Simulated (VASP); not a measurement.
Calculation: PBE GGA with D3 dispersion (Becke-Johnson damping), VASP's PBE PAW potentials (set 64) (plane waves; VASP).

VASP input:

File KPOINTS:
```
kpoints
0
gamma
 12 12 1
0 0 0
```

**INCAR**
```
NSW = 30   ! most ionic steps
EDIFF = 1E-6   ! SCF stop (eV)
NELM = 100
LASPH = T   ! aspherical one-centre terms
LREAL = F
ENCUT = 400
ISMEAR = 0
IVDW = 12   ! D3, Becke-Johnson
SIGMA = 0.05
ISIF = 2   ! forces and stress, cell fixed
LCHARG = F
PREC = Accurate
EDIFFG = -0.02
ALGO = Normal   ! blocked Davidson
SYSTEM = WS2 bilayer
LWAVE = F
IBRION = 2
LMAXMIX = 6
GGA = PE
```

**POSCAR**
```
WS2 bilayer
1
    3.0335122011     0.0000000000     0.0000000000
   -1.5167561005     2.6270986074     0.0000000000
    0.0000000000     0.0000000000    25.1554149066
W S
2 4
Direct
  0.6666670000   0.3333330000   0.3784285006
  0.3333330000   0.6666670000   0.6215714994
  0.3333330000   0.6666670000   0.4410220038
  0.3333330000   0.6666670000   0.3157881722
  0.6666670000   0.3333330000   0.6842118278
  0.6666670000   0.3333330000   0.5589779962
```

POTCAR, in this order: W_sv S (PBE.64 set). Program: vasp_std.

What VASP printed:

OSZICAR:
```
       N       E                     dE             d eps       ncg     rms          rms(c)
DAV:   1     0.453292444743E+03    0.45329E+03   -0.25765E+04  1450   0.124E+03
DAV:   2    -0.174069694318E+02   -0.47070E+03   -0.46029E+03  1462   0.351E+02
DAV:   3    -0.479858660465E+02   -0.30579E+02   -0.30363E+02  1454   0.885E+01
DAV:   4    -0.489903368061E+02   -0.10045E+01   -0.10023E+01  1577   0.168E+01
DAV:   5    -0.490168039081E+02   -0.26467E-01   -0.26454E-01  1511   0.280E+00    0.451E+01
DAV:   6    -0.469882188977E+02    0.20286E+01   -0.95247E+00  1372   0.192E+01    0.200E+01
DAV:   7    -0.467622162666E+02    0.22600E+00   -0.33202E+00  1420   0.827E+00    0.603E+00
DAV:   8    -0.466569307278E+02    0.10529E+00   -0.62315E-01  1475   0.466E+00    0.237E+00
DAV:   9    -0.466597811811E+02   -0.28505E-02   -0.79021E-02  1628   0.135E+00    0.139E+00
DAV:  10    -0.466542543552E+02    0.55268E-02   -0.45097E-02  1435   0.132E+00    0.288E-01
DAV:  11    -0.466537889791E+02    0.46538E-03   -0.41593E-03  1480   0.411E-01    0.104E-01
DAV:  12    -0.466537296781E+02    0.59301E-04   -0.30081E-04  1493   0.110E-01    0.449E-02
DAV:  13    -0.466536861880E+02    0.43490E-04   -0.15265E-04  1433   0.475E-02    0.237E-02
DAV:  14    -0.466537464635E+02   -0.60275E-04   -0.86923E-05  1439   0.356E-02    0.181E-02
DAV:  15    -0.466538345984E+02   -0.88135E-04   -0.38023E-05  1313   0.282E-02    0.207E-02
DAV:  16    -0.466538804090E+02   -0.45811E-04   -0.93295E-06  1238   0.148E-02    0.924E-03
DAV:  17    -0.466539025347E+02   -0.22126E-04   -0.36201E-06  1189   0.879E-03    0.358E-03
DAV:  18    -0.466539158038E+02   -0.13269E-04   -0.22869E-06  1064   0.388E-03    0.277E-03
DAV:  19    -0.466539349087E+02   -0.19105E-04   -0.97022E-07  1025   0.237E-03    0.176E-03
DAV:  20    -0.466539502454E+02   -0.15337E-04   -0.72336E-07  1024   0.222E-03    0.116E-03
DAV:  21    -0.466539592940E+02   -0.90486E-05   -0.49495E-07  1017   0.151E-03    0.267E-04
DAV:  22    -0.466539618843E+02   -0.25903E-05   -0.91499E-08   953   0.750E-04    0.368E-04
DAV:  23    -0.466539628204E+02   -0.93604E-06   -0.47363E-08   939   0.439E-04
   1 F= -.49057279E+02 E0= -.49057279E+02  d E =-.490573E+02
       N       E                     dE             d eps       ncg     rms          rms(c)
DAV:   1    -0.467129397194E+02   -0.58978E-01   -0.11418E+01  1199   0.135E+01    0.342E+00
DAV:   2    -0.467588164781E+02   -0.45877E-01   -0.56711E-01  1404   0.342E+00    0.170E+00
DAV:   3    -0.467575318381E+02    0.12846E-02   -0.14118E-02  1464   0.685E-01    0.103E+00
DAV:   4    -0.467577307823E+02   -0.19894E-03   -0.94339E-03  1449   0.535E-01    0.385E-01
DAV:   5    -0.467571741402E+02    0.55664E-03   -0.23791E-03  1406   0.284E-01    0.137E-01
DAV:   6    -0.467571579931E+02    0.16147E-04   -0.32393E-04  1446   0.822E-02    0.835E-02
DAV:   7    -0.467571637650E+02   -0.57720E-05   -0.62011E-05  1393   0.320E-02    0.362E-02
DAV:   8    -0.467571598101E+02    0.39549E-05   -0.21211E-05  1278   0.215E-02    0.124E-02
DAV:   9    -0.467571604168E+02   -0.60669E-06   -0.39601E-06  1251   0.887E-03
   2 F= -.49150316E+02 E0= -.49150316E+02  d E =-.930375E-01
       N       E                     dE             d eps       ncg     rms          rms(c)
DAV:   1    -0.467567455199E+02    0.41429E-03   -0.59981E-02  1234   0.962E-01    0.278E-01
DAV:   2    -0.467569859299E+02   -0.24041E-03   -0.29470E-03  1420   0.246E-01    0.118E-01
DAV:   3    -0.467569845226E+02    0.14072E-05   -0.60142E-05  1514   0.428E-02    0.786E-02
DAV:   4    -0.467569890785E+02   -0.45559E-05   -0.40809E-05  1302   0.314E-02    0.238E-02
DAV:   5    -0.467569863809E+02    0.26976E-05   -0.95471E-06  1251   0.169E-02    0.110E-02
DAV:   6    -0.467569866526E+02   -0.27171E-06   -0.63690E-07   834   0.417E-03
   3 F= -.49150876E+02 E0= -.49150876E+02  d E =-.935973E-01
```

### OUTCAR
```
------------------------ aborting loop because EDIFF is reached ----------------------------------------
 Edisp (eV)   -2.39389
  FORCE on cell =-STRESS in cart. coord.  units (eV):
  Direction    XX          YY          ZZ          XY          YZ          ZX
  --------------------------------------------------------------------------------------
  Total       8.40990     8.40990     0.12668     0.00000     0.00000    -0.00000
  in kB      67.21218    67.21218     1.01242     0.00000     0.00000    -0.00000
  external pressure =       45.15 kB  Pullay stress =        0.00 kB
  volume of cell :      200.47
      direct lattice vectors                 reciprocal lattice vectors
     3.033512201  0.000000000  0.000000000     0.329650891  0.190324032  0.000000000
    -1.516756101  2.627098607  0.000000000     0.000000000  0.380648064  0.000000000
     0.000000000  0.000000000 25.155414907     0.000000000  0.000000000  0.039752872
 POSITION                                       TOTAL-FORCE (eV/Angst)
 -----------------------------------------------------------------------------------
      1.51676      0.87570      9.52004         0.000000     -0.000000     -0.016104
     -0.00000      1.75140     15.63538        -0.000000      0.000000      0.016104
     -0.00000      1.75140     11.14043         0.000000     -0.000000     -0.007433
     -0.00000      1.75140      7.89767        -0.000000     -0.000000     -0.009284
      1.51676      0.87570     17.25774        -0.000000      0.000000      0.009284
      1.51676      0.87570     14.01498        -0.000000      0.000000      0.007433
 -----------------------------------------------------------------------------------
    total drift:                               -0.000000     -0.000000      0.000000
  FREE ENERGIE OF THE ION-ELECTRON SYSTEM (eV)
  ---------------------------------------------------
  free  energy   TOTEN  =       -49.1508760078 eV

  energy  without entropy=      -49.1508760078  energy(sigma->0) =      -49.15087601

 reached required accuracy - stopping structural energy minimisation
```
(Selected blocks of OUTCAR.)

File CONTCAR:
```
WS2 bilayer
   1.00000000000000
     3.0335122011000002    0.0000000000000000    0.0000000000000000
    -1.5167561005000001    2.6270986073999998    0.0000000000000000
     0.0000000000000000    0.0000000000000000   25.1554149066000008
  W               S
     2     4
Direct
     0.6666669999999968    0.3333330000000032    0.3784488274562424
     0.3333330000000032    0.6666669999999968    0.6215511725437576
     0.3333330000000032    0.6666669999999968    0.4428642556018593
     0.3333330000000032    0.6666669999999968    0.3139550751178532
     0.6666669999999968    0.3333330000000032    0.6860449248821467
     0.6666669999999968    0.3333330000000032    0.5571357443981406
```

The cell holds a wide vacuum, so values per volume refer to the whole cell.

The cell is a sheet with vacuum, built from a generated structure.
